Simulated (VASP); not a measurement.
Input:

```
CELL_PARAMETERS angstrom
      0.00000     3.23000     3.23000
      3.23000     0.00000     3.23000
      3.23000     3.23000     0.00000
ATOMIC_POSITIONS crystal
  Te 0.50411 0.48501 0.49852
  Pb 0.99589 0.01499 0.00148
```

Level of theory: PBE GGA, VASP's PBE PAW potentials (set 64) (plane waves; VASP 6.6.1). Numerical set-up: 300 eV cut-off, 6×6×6 Γ-centred mesh, Fermi-Dirac smearing of 0.010 eV, potentials Te Pb_d.

At this cut-off the stress carries a Pulay error, which pulls relaxed volumes low. Unless said otherwise, spin-orbit coupling is left out, though it shifts the bands of the heavy elements here.

Problem. What does the run give for the energy per atom (σ→0), pressure, band gap (on the k-mesh) with the smallest direct gap where there is one?

Solution. 
| Quantity | Result |
|---|---|
| band gap (on the k-mesh) | 0.76 eV |
| smallest direct gap (on the k-mesh) | 0.76 eV |
| energy per atom (σ→0) | -361.6 kJ/mol of atoms |
| pressure | 2.03 GPa |

Total energies compare only between runs with the same potentials, cut-off and functional.

The structure is a typed PbTe crystal. The cell was not relaxed at this level, atoms are displaced from their ideal sites.
